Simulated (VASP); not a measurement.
All values below come from PBEsol GGA, VASP's PBE PAW potentials (set 64) (plane waves; VASP).

The input files of a VASP run:

### KPOINTS
```
Automatic mesh
0
Gamma
11 11 3
0 0 0
```

**INCAR**
```
ALGO = Normal
EDIFF = 1E-6
EDIFFG = -0.02
ENCUT = 500
GGA = PS
IBRION = 2
ISIF = 3
ISMEAR = 1
LASPH = .True.
LCHARG = .False.
LMAXMIX = 4
LREAL = .False.
LWAVE = .False.
NELM = 100
NSW = 40
PREC = Accurate
PSTRESS = 450
SIGMA = 0.1
SYSTEM = MoSe2
```

### POSCAR
```
MoSe2
1
    1.5289358030    -2.6481978760     0.0000000000
    1.5289358030     2.6481978760     0.0000000000
    0.0000000000     0.0000000000    11.4426334973
Mo Se
2 4
Direct
  0.3333330000   0.6666670000   0.2500000000
  0.6666670000   0.3333330000   0.7500000000
  0.3333330000   0.6666670000   0.8975776850
  0.6666670000   0.3333330000   0.3975776850
  0.6666670000   0.3333330000   0.1024223150
  0.3333330000   0.6666670000   0.6024223150
```

POTCAR, in this order: Mo_sv Se (PBE.64 set). Program: vasp_std.

The resulting files:

File OSZICAR:
```
       N       E                     dE             d eps       ncg     rms          rms(c)
DAV:   1     0.462032063075E+03    0.46203E+03   -0.29109E+04  2144   0.157E+03
DAV:   2    -0.167243515737E+02   -0.47876E+03   -0.46954E+03  2378   0.412E+02
DAV:   3    -0.425607831893E+02   -0.25836E+02   -0.25475E+02  2508   0.809E+01
DAV:   4    -0.430349494535E+02   -0.47417E+00   -0.47233E+00  2350   0.107E+01
DAV:   5    -0.430450265899E+02   -0.10077E-01   -0.10074E-01  2480   0.134E+00    0.352E+01
DAV:   6    -0.417863648424E+02    0.12587E+01   -0.68603E+00  2403   0.153E+01    0.116E+01
DAV:   7    -0.416768674999E+02    0.10950E+00   -0.47012E+00  2193   0.960E+00    0.730E+00
DAV:   8    -0.414137892649E+02    0.26308E+00   -0.14318E+00  2321   0.619E+00    0.196E+00
DAV:   9    -0.414182053168E+02   -0.44161E-02   -0.75862E-02  2446   0.133E+00    0.110E+00
DAV:  10    -0.414140696635E+02    0.41357E-02   -0.25390E-02  2405   0.971E-01    0.136E-01
DAV:  11    -0.414140947259E+02   -0.25062E-04   -0.78939E-04  2391   0.173E-01    0.245E-02
DAV:  12    -0.414140848982E+02    0.98277E-05   -0.65032E-05  2492   0.439E-02    0.172E-02
DAV:  13    -0.414140866393E+02   -0.17411E-05   -0.63292E-06  2127   0.127E-02    0.322E-03
DAV:  14    -0.414140865949E+02    0.44373E-07   -0.64983E-07  1559   0.429E-03
   1 F= -.15388675E+02 E0= -.15388921E+02  d E =-.153887E+02
       N       E                     dE             d eps       ncg     rms          rms(c)
DAV:   1    -0.527223689155E+02   -0.11308E+02   -0.52870E+02  2054   0.189E+02    0.841E+01
DAV:   2    -0.364041622697E+02    0.16318E+02   -0.67248E+01  2085   0.650E+01    0.101E+01
DAV:   3    -0.341384666960E+02    0.22657E+01   -0.70057E+00  2123   0.153E+01    0.525E+00
DAV:   4    -0.337529203873E+02    0.38555E+00   -0.17941E+00  2195   0.951E+00    0.709E+00
DAV:   5    -0.337017360907E+02    0.51184E-01   -0.20757E-01  2318   0.278E+00    0.282E+00
DAV:   6    -0.337025770362E+02   -0.84095E-03   -0.46900E-02  2230   0.131E+00    0.366E-01
DAV:   7    -0.337022270356E+02    0.35000E-03   -0.21706E-03  2387   0.299E-01    0.933E-02
DAV:   8    -0.337021956046E+02    0.31431E-04   -0.20324E-04  2328   0.809E-02    0.455E-02
DAV:   9    -0.337021970499E+02   -0.14453E-05   -0.12558E-05  2143   0.197E-02    0.319E-02
DAV:  10    -0.337021923888E+02    0.46611E-05   -0.83397E-06  2074   0.150E-02    0.524E-03
DAV:  11    -0.337021924730E+02   -0.84205E-07   -0.40175E-07  1405   0.405E-03
   2 F= -.12784664E+02 E0= -.12784303E+02  d E =0.260401E+01
       N       E                     dE             d eps       ncg     rms          rms(c)
DAV:   1    -0.545776075255E+02   -0.20875E+02   -0.35394E+02  2070   0.161E+02    0.348E+01
DAV:   2    -0.466894829874E+02    0.78881E+01   -0.15591E+02  2213   0.767E+01    0.166E+01
DAV:   3    -0.406770307309E+02    0.60125E+01   -0.34794E+01  2182   0.267E+01    0.110E+01
DAV:   4    -0.405296662721E+02    0.14736E+00   -0.25605E+00  2188   0.871E+00    0.340E+00
DAV:   5    -0.404443862554E+02    0.85280E-01   -0.61858E-01  2278   0.458E+00    0.113E+00
DAV:   6    -0.404454977646E+02   -0.11115E-02   -0.48201E-02  2324   0.140E+00    0.426E-01
DAV:   7    -0.404468495060E+02   -0.13517E-02   -0.22973E-03  2328   0.256E-01    0.208E-01
DAV:   8    -0.404470091351E+02   -0.15963E-03   -0.12156E-03  2451   0.168E-01    0.771E-02
DAV:   9    -0.404470063861E+02    0.27490E-05   -0.11093E-04  2347   0.500E-02    0.250E-02
DAV:  10    -0.404470032740E+02    0.31121E-05   -0.17071E-05  2417   0.259E-02    0.892E-03
DAV:  11    -0.404470040854E+02   -0.81138E-06   -0.90499E-07  1423   0.532E-03
   3 F= -.15610202E+02 E0= -.15610125E+02  d E =-.221526E+00
       N       E                     dE             d eps       ncg     rms          rms(c)
DAV:   1    -0.403761485784E+02    0.70855E-01   -0.11185E-01  2054   0.276E+00    0.920E-01
DAV:   2    -0.403728940044E+02    0.32546E-02   -0.27259E-02  2197   0.108E+00    0.177E-01
DAV:   3    -0.403720615779E+02    0.83243E-03   -0.76540E-03  2147   0.379E-01    0.115E-01
DAV:   4    -0.403718613313E+02    0.20025E-03   -0.10760E-03  2195   0.211E-01    0.463E-02
DAV:   5    -0.403718672559E+02   -0.59246E-05   -0.11427E-04  2551   0.626E-02    0.579E-02
DAV:   6    -0.403718681379E+02   -0.88195E-06   -0.37390E-05  2307   0.297E-02    0.856E-03
DAV:   7    -0.403718677066E+02    0.43122E-06   -0.54818E-06  2051   0.167E-02
   4 F= -.15611392E+02 E0= -.15611336E+02  d E =-.222716E+00
       N       E                     dE             d eps       ncg     rms          rms(c)
DAV:   1    -0.401803875179E+02    0.19148E+00   -0.85680E+00  2119   0.193E+01    0.283E+00
DAV:   2    -0.400730049840E+02    0.10738E+00   -0.62357E-01  2250   0.528E+00    0.135E+00
DAV:   3    -0.400502737445E+02    0.22731E-01   -0.74726E-02  2515   0.132E+00    0.894E-01
DAV:   4    -0.400454794692E+02    0.47943E-02   -0.29051E-02  2334   0.110E+00    0.889E-01
DAV:   5    -0.400442347896E+02    0.12447E-02   -0.86620E-03  2400   0.451E-01    0.949E-02
DAV:   6    -0.400441130701E+02    0.12172E-03   -0.12936E-03  2357   0.238E-01    0.401E-02
DAV:   7    -0.400441051253E+02    0.79448E-05   -0.85048E-05  2313   0.468E-02    0.213E-02
DAV:   8    -0.400441047272E+02    0.39807E-06   -0.85657E-06  2063   0.170E-02
   5 F= -.15675453E+02 E0= -.15675258E+02  d E =-.640615E-01
       N       E                     dE             d eps       ncg     rms          rms(c)
DAV:   1    -0.400756980077E+02   -0.31593E-01   -0.51817E-02  2111   0.150E+00    0.217E-01
DAV:   2    -0.400750551795E+02    0.64283E-03   -0.39300E-03  2254   0.419E-01    0.107E-01
DAV:   3    -0.400749125905E+02    0.14259E-03   -0.49118E-04  2524   0.105E-01    0.684E-02
DAV:   4    -0.400748805280E+02    0.32062E-04   -0.18764E-04  2342   0.879E-02    0.677E-02
DAV:   5    -0.400748712005E+02    0.93275E-05   -0.43306E-05  2398   0.328E-02    0.109E-02
DAV:   6    -0.400748701417E+02    0.10588E-05   -0.73659E-06  2215   0.176E-02    0.293E-03
DAV:   7    -0.400748701173E+02    0.24425E-07   -0.46067E-07  1160   0.352E-03
   6 F= -.15675915E+02 E0= -.15675766E+02  d E =-.645231E-01
       N       E                     dE             d eps       ncg     rms          rms(c)
DAV:   1    -0.400751784834E+02   -0.30834E-03   -0.71347E-01  2028   0.562E+00    0.690E-01
DAV:   2    -0.400665999294E+02    0.85786E-02   -0.72237E-02  2374   0.147E+00    0.433E-01
DAV:   3    -0.400640088732E+02    0.25911E-02   -0.10241E-02  2327   0.580E-01    0.173E-01
DAV:   4    -0.400632042680E+02    0.80461E-03   -0.28605E-03  2372   0.310E-01    0.787E-02
DAV:   5    -0.400631959857E+02    0.82824E-05   -0.17751E-04  2229   0.773E-02    0.310E-02
DAV:   6    -0.400631910285E+02    0.49572E-05   -0.21633E-05  2399   0.266E-02    0.147E-02
DAV:   7    -0.400631909315E+02    0.96959E-07   -0.10447E-06  1336   0.611E-03
   7 F= -.15679692E+02 E0= -.15679447E+02  d E =-.377705E-02
```

OUTCAR:
```
------------------------ aborting loop because EDIFF is reached ----------------------------------------
  FORCE on cell =-STRESS in cart. coord.  units (eV):
  Direction    XX          YY          ZZ          XY          YZ          ZX
  --------------------------------------------------------------------------------------
  Total       24.3978393     24.3979574     24.3533067      0.0000000      0.0000000      0.0000000
  in kB      450.2646502    450.2668299    449.4427967      0.0000000      0.0000000      0.0000000
  external PRESSURE =      -0.0085744 kB  Pullay stress =     450.0000000 kB
  volume of cell :       86.81
      direct lattice vectors                 reciprocal lattice vectors
     1.494001598 -2.587692937 -0.000000000     0.334671664 -0.193222307  0.000000000
     1.494001598  2.587692937 -0.000000000     0.334671664  0.193222307 -0.000000000
     0.000000000  0.000000000 11.227945562     0.000000000  0.000000000  0.089063488
  FREE ENERGIE OF THE ION-ELECTRON SYSTEM (eV)
  ---------------------------------------------------
  free  energy   TOTEN  =       -40.0631909315 eV

  energy  without entropy=      -40.0624573191  energy(sigma->0) =      -40.06294639
  enthalpy is  TOTEN    =       -15.6796918636 eV   P V=       24.3834990680

 reached required accuracy - stopping structural energy minimisation
```
(Selected blocks of OUTCAR.)

CONTCAR:
```
MoSe2
   1.00000000000000
     1.4940015975109133   -2.5876929370043631   -0.0000000000000000
     1.4940015975109133    2.5876929370043631   -0.0000000000000000
     0.0000000000000000    0.0000000000000000   11.2279455617484523
  Mo              Se
     2     4
Direct
     0.3333330000000032    0.6666669999999968    0.2500000000000000
     0.6666669999999968    0.3333330000000032    0.7500000000000000
     0.3333330000000032    0.6666669999999968    0.9008895018246721
     0.6666669999999968    0.3333330000000032    0.4008895018246719
     0.6666669999999968    0.3333330000000032    0.0991104981753280
     0.3333330000000032    0.6666669999999968    0.5991104981753279
```

Energy and stress use the plane-wave basis of the starting cell. Without a dispersion term in the relaxation, distances and binding between the weakly bound layers, chains or molecules are unreliable, and so is what depends on them.

The compound is MoSe2 in the 2H layered structure. This run relaxes it under an external pressure of 45 GPa. Symmetry was kept, so distortions that lower it aren't found.
